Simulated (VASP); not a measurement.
# K3Al (P6_3/mmc) in VASP: notebook, part 2 of 2

VASP 6.6.1. Earlier steps stand in the parts before.

### 3 Relaxation of cell and atoms, PBE

This run uses another cell than the first one, of 50.63 Å³/atom.

Input file INCAR:

```
SYSTEM = K3Al
PREC = Accurate
ENCUT = 600
EDIFF = 1E-6
ISMEAR = -1
SIGMA = 0.05
LREAL = .False.
LASPH = .True.
NELM = 60
ALGO = Normal
ISIF = 3
LWAVE = .False.
LCHARG = .False.
GGA = PE
IBRION = 2
NSW = 90
EDIFFG = -0.015
```

Input file KPOINTS:

```
Automatic mesh
0
Gamma
  4 4 4
  0 0 0
```

Input file POSCAR:

```
K3Al
1.0
    8.2130000000      0.0000000000      0.0000000000
   -4.1065000000      7.1126666410      0.0000000000
    0.0000000000      0.0000000000      6.9340000000
K Al
6 2
Direct
    0.1747000050      0.3494000100      0.2500000000
    0.1747000050      0.8252999950      0.2500000000
    0.6505999900      0.8252999950      0.2500000000
    0.8252999950      0.6505999900      0.7500000000
    0.8252999950      0.1747000050      0.7500000000
    0.3494000100      0.1747000050      0.7500000000
    0.3333333330      0.6666666670      0.7500000000
    0.6666666670      0.3333333330      0.2500000000
```

Potentials or basis: VASP PAW PBE potentials, release 64 (K_sv, Al).

Launch:

```
$ cat potpaw_PBE.64/K_sv/POTCAR potpaw_PBE.64/Al/POTCAR > POTCAR
$ mpirun -np 1 vasp_std > vasp.out
```

OUTCAR:

```text
SYSTEM = K3Al
   PREC = Accurate
   ENCUT = 600
   EDIFF = 1E-6
   ISMEAR = -1
   LREAL = .False.
   LASPH = .True.
   NELM = 60
   ISIF = 3
   GGA = PE
   IBRION = 2
   NSW = 90
   EDIFFG = -0.015

 ion  position               nearest neighbor table
   1  0.175  0.349  0.250-
   2  0.175  0.825  0.250-
   3  0.651  0.825  0.250-
   4  0.825  0.651  0.750-
   5  0.825  0.175  0.750-
   6  0.349  0.175  0.750-
   7  0.333  0.667  0.750-
   8  0.667  0.333  0.250-

  LATTYP: Found a hexagonal cell.
 ALAT       =     8.2130000000
 C/A-ratio  =     0.8442712772

  Lattice vectors:

 A1 = (   8.2130000000,   0.0000000000,   0.0000000000)
 A2 = (  -4.1065000000,   7.1126666410,   0.0000000000)
 A3 = (   0.0000000000,   0.0000000000,   6.9340000000)

Analysis of symmetry for initial positions (statically):
=====================================================================
 Subroutine PRICEL returns:
 Original cell was already a primitive cell.

 Routine SETGRP: Setting up the symmetry group for a
 hexagonal supercell.

 Subroutine GETGRP returns: Found 24 space group operations
 (whereof 12 operations were pure point group operations)
 out of a pool of 24 trial point group operations.

The static configuration has the point symmetry D_3d.
 The point group associated with its full space group is D_6h.

Analysis of symmetry for dynamics (positions and initial velocities):
=====================================================================
 Subroutine PRICEL returns:
 Original cell was already a primitive cell.

 Routine SETGRP: Setting up the symmetry group for a
 hexagonal supercell.

 Subroutine GETGRP returns: Found 24 space group operations
 (whereof 12 operations were pure point group operations)
 out of a pool of 24 trial point group operations.

The dynamic configuration has the point symmetry D_3d.
 The point group associated with its full space group is D_6h.

 Subroutine INISYM returns: Found 24 space group operations
 (whereof 12 operations are pure point group operations),
 and found     1 'primitive' translations

----------------------------------------------------------------------------------------

                                     Primitive cell

  volume of cell :     405.0588

  direct lattice vectors                    reciprocal lattice vectors
     8.213000000  0.000000000  0.000000000     0.121758188  0.070297123  0.000000000
    -4.106500000  7.112666641  0.000000000     0.000000000  0.140594246  0.000000000
     0.000000000  0.000000000  6.934000000     0.000000000  0.000000000  0.144216902

  length of vectors
     8.213000000  8.213000000  6.934000000     0.140594246  0.140594246  0.144216902

  position of ions in fractional coordinates (direct lattice)
     0.174700005  0.349400010  0.250000000
     0.174700005  0.825299995  0.250000000
     0.650599990  0.825299995  0.250000000
     0.825299995  0.650599990  0.750000000
     0.825299995  0.174700005  0.750000000
     0.349400010  0.174700005  0.750000000
     0.333333333  0.666666667  0.750000000
     0.666666667  0.333333333  0.250000000
[... 37 lines left out ...]

 Following reciprocal coordinates:
            Coordinates               Weight
  0.000000  0.000000  0.000000      1.000000
  0.250000 -0.000000  0.000000      6.000000
  0.500000 -0.000000  0.000000      3.000000
  0.250000  0.250000  0.000000      6.000000
  0.000000  0.000000  0.250000      2.000000
  0.250000 -0.000000  0.250000     12.000000
  0.500000 -0.000000  0.250000      6.000000
  0.250000  0.250000  0.250000     12.000000
  0.000000  0.000000  0.500000      1.000000
  0.250000 -0.000000  0.500000      6.000000
  0.500000 -0.000000  0.500000      3.000000
  0.250000  0.250000  0.500000      6.000000
   k-points           NKPTS =     12   k-points in BZ     NKDIM =     12   number of bands    NBANDS=     36
   number of dos      NEDOS =    301   number of ions     NIONS =      8
   total plane-waves  NPLWV = 274400
   dimension x,y,z NGX =    70 NGY =   70 NGZ =   56
   dimension x,y,z NGXF=   140 NGYF=  140 NGZF=  112
   ions per type =               6   2
   NGX,Y,Z   is equivalent  to a cutoff of  14.17, 14.17, 13.43 a.u.
   NGXF,Y,Z  is equivalent  to a cutoff of  28.34, 28.34, 26.85 a.u.
 SYSTEM =  K3Al
   PREC   = accura    normal or accurate (medium, high low for compatibility)
   ISTART =      0    job   : 0-new  1-cont  2-samecut
   ICHARG =      2    charge: 1-file 2-atom 10-const
   ISPIN  =      1    spin polarized calculation?
   LNONCOLLINEAR =      F non collinear calculations
   LSORBIT =      F    spin-orbit coupling
   LASPH  =      T    aspherical Exc in radial PAW
   ENCUT  =  600.0 eV  44.10 Ry    6.64 a.u.  16.40 16.40 13.85*2*pi/ulx,y,z
   NELM   =     60;   NELMIN=  2; NELMDL= -5     # of ELM steps
   EDIFF  = 0.1E-05   stopping-criterion for ELM
   LREAL  =      F    real-space projection
   EDIFFG = -.1E-01   stopping-criterion for IOM
   NSW    =     90    number of steps for IOM
   IBRION =      2    ionic relax: 0-MD 1-quasi-New 2-CG
   NFREE  =      1    steps in history (QN), initial steepest desc. (CG)
   ISIF   =      3    stress and relaxation
   ISYM   =      2    0-nonsym 1-usesym 2-fastsym
   POTIM  = 0.5000    time-step for ionic-motion
   TEBEG  =    0.0;   TEEND  =   0.0 temperature during run
   PSTRESS=    0.0 pullay stress
   NELECT =      60.0000    total number of electrons
   NUPDOWN=      -1.0000    fix difference up-down
   EMIN   =  10.00;   EMAX   =-10.00  energy-range for DOS
   EFERMI =   0.00;   METHOD = LEGACY
   ISMEAR =    -1;   SIGMA  =   0.05  broadening in eV -4-tet -1-fermi 0-gaus
   EFERMI_NEDOS =   21; number of points for ismear=-14 and -15
   IALGO  =     38    algorithm
   IMIX   =      4    mixing-type and parameters
     AMIX     =   0.40;   BMIX     =  1.00
     AMIX_MAG =   1.60;   BMIX_MAG =  1.00
  volume/ion in A,a.u.               =      50.63       341.68
  Fermi-wavevector in a.u.,A,eV,Ry     =   0.866202  1.636885 10.208533  0.750306
  Thomas-Fermi vector in A             =   1.984557
   LORBIT       =      0    0 simple, 1 ext, 2 COOP (PROOUT), +10 PAW based schemes
   GGA     = PE    functional components
   LHFCALC =     F    Hartree Fock is set to
   AEXX    =    0.0000 exact exchange contribution
   IVDW    =     0    specifies the selected vdW correction
   LEPSILON=     F    determine dielectric tensor
   LRPA    =     F    only Hartree local field effects (RPA)
 conjugate gradient relaxation of ions
 non-spin polarized calculation
  energy-cutoff  :      600.00
  volume of cell :      405.06
 maximum number of plane-waves:     13575
 NGX is ok and might be reduce to    70
   NGX = 33   NGY = 33   NGZ = 27

--------------------------------------- Ionic step        1  -------------------------------------------

 number of electron      59.9999998 magnetization

 Free energy of the ion-electron system (eV)
  ---------------------------------------------------
  ext. energy  EPLUGINS =         0.00000000
  ---------------------------------------------------
  free energy    TOTEN  =       -11.37314635 eV

  energy without entropy =      -11.30921472  energy(sigma->0) =      -11.34118053

------------------------ aborting loop because EDIFF is reached ----------------------------------------

  FORCE on cell =-STRESS in cart. coord.  units (eV):
  Direction    XX          YY          ZZ          XY          YZ          ZX
  --------------------------------------------------------------------------------------
  -------------------------------------------------------------------------------------
  Total       -0.5184391     -0.5184391     -1.6745979      0.0000000      0.0000000      0.0000000
  in kB       -2.0506437     -2.0506437     -6.6237359      0.0000000      0.0000000      0.0000000
  external PRESSURE =      -3.5750078 kB  Pullay stress =       0.0000000 kB
[... 107 lines left out ...]
  FREE ENERGIE OF THE ION-ELECTRON SYSTEM (eV)
  ---------------------------------------------------
  free  energy   TOTEN  =       -11.4223511113 eV

  energy  without entropy=      -11.3589305657  energy(sigma->0) =      -11.39064084

[... ionic steps 4 to 7 ...]

--------------------------------------- Ionic step        8  -------------------------------------------

 number of electron      60.0000001 magnetization

------------------------ aborting loop because EDIFF is reached ----------------------------------------
[... 79 lines left out ...]
--------------------------------------- Ionic step       10  -------------------------------------------

 number of electron      60.0000000 magnetization

 Free energy of the ion-electron system (eV)
  ---------------------------------------------------
  ext. energy  EPLUGINS =         0.00000000
  ---------------------------------------------------
  free energy    TOTEN  =       -11.44569528 eV

  energy without entropy =      -11.37965484  energy(sigma->0) =      -11.41267506

 E-fermi :   0.7282     XC(G=0):  -6.6984

 val. band max:        0.7080899966   @ k =   0.2500   0.2500   0.0000
 cond. band min:       0.7430033662   @ k =   0.2500   0.2500   0.2500
 fundamental gap:      0.0349133696
 Fermi energy:         0.7282165318

 k-point     1 :       0.0000    0.0000    0.0000
  band No.  band energies     occupation
      1     -30.9986      2.00000
      2     -30.9846      2.00000
      3     -30.9789      2.00000
      4     -30.9789      2.00000
      5     -30.9722      2.00000
      6     -30.9722      2.00000
[... 492 lines left out ...]
  FREE ENERGIE OF THE ION-ELECTRON SYSTEM (eV)
  ---------------------------------------------------
  free  energy   TOTEN  =       -11.4456952767 eV

  energy  without entropy=      -11.3796548401  energy(sigma->0) =      -11.41267506

 reached required accuracy - stopping structural energy minimisation
```

Run time: 16 min. Hardware: 1 thread of Intel Xeon 6975P-C (Granite Rapids), shared host; peak memory 0.72 GiB.

What came out:

```
Free energy                           : -11.4457 eV
Relaxed volume                        : 48.24 Å³/atom
Relaxed cell                          : a = 8.279 Å, b = 8.279 Å, c = 6.501 Å, α = 90.00°, β = 90.00°, γ = 120.00°
Space group after relaxing (to 0.1 Å) : P6_3/mmc (No. 194)
Energy gained by relaxing             : 9.1 meV/atom
Ionic steps                           : 10
Pressure after relaxing               : 0.0 GPa
Largest force after relaxing          : 0.005 eV/Å
Band gap on the k mesh                : zero (bands 30 and 31 overlap by 0.20 eV)
```

Forces in eV/Å, atoms in the order of the input:
```
K    0.000  0.005  0.000
K    0.004 -0.002  0.000
K   -0.004 -0.002  0.000
K    0.000 -0.005  0.000
K   -0.004  0.002  0.000
K    0.004  0.002  0.000
Al   0.000  0.000  0.000
Al   0.000  0.000  0.000
```

Step by step:
| step | energy change (eV) | largest force (eV/Å) | pressure (GPa) | volume (Å³) |
| --- | --- | --- | --- | --- |
| 1 | 0.0000 | 0.0918 | -0.36 | 405.06 |
| 2 | -0.0203 | 0.0898 | -0.26 | 398.47 |
| 3 | -0.0492 | 0.0833 | 0.01 | 382.48 |
| 4 | -0.0513 | 0.0797 | 0.13 | 376.52 |
| 5 | -0.0577 | 0.0673 | 0.11 | 377.68 |
| 6 | -0.0697 | 0.0315 | 0.06 | 381.09 |
| 7 | -0.0645 | 0.0347 | 0.03 | 387.61 |
| 8 | -0.0720 | 0.0051 | 0.05 | 383.60 |
| 9 | -0.0720 | 0.0072 | 0.05 | 383.40 |
| 10 | -0.0725 | 0.0047 | 0.00 | 385.93 |

Final structure:
```
K Al
1.0
     8.27936    0.00000    0.00000
    -4.13968    7.17014    0.00000
     0.00000    0.00000    6.50111
K Al
6 2
Direct
  0.17963 0.35926 0.25000
  0.17963 0.82037 0.25000
  0.64074 0.82037 0.25000
  0.82037 0.64074 0.75000
  0.82037 0.17963 0.75000
  0.35926 0.17963 0.75000
  0.33333 0.66667 0.75000
  0.66667 0.33333 0.25000
```

Levels at points of the mesh, in eV from the Fermi level:
| k point | band 26 | band 27 | band 28 | band 29 | band 30 | band 31 | band 32 | band 33 | band 34 | band 35 |
| --- | --- | --- | --- | --- | --- | --- | --- | --- | --- | --- |
| (0.00, 0.00, 0.00) | -4.05 | -0.57 | -0.45 | -0.45 | -0.18 | -0.08 | -0.08 | 0.56 | 1.07 | 1.80 |
| (0.50, 0.00, 0.00) | -4.21 | -1.45 | -0.90 | -0.20 | -0.02 | 0.20 | 0.45 | 0.51 | 1.79 | 1.81 |
| (0.00, 0.00, 0.50) | -4.25 | -0.96 | -0.96 | 0.06 | 0.06 | 0.06 | 0.06 | 0.73 | 0.73 | 1.39 |
| (0.50, 0.00, 0.50) | -4.18 | -1.22 | -1.22 | -0.20 | -0.20 | -0.14 | -0.14 | 0.80 | 0.80 | 2.60 |

The gap in the log of VASP goes by the Fermi energy; the results here count the filled bands.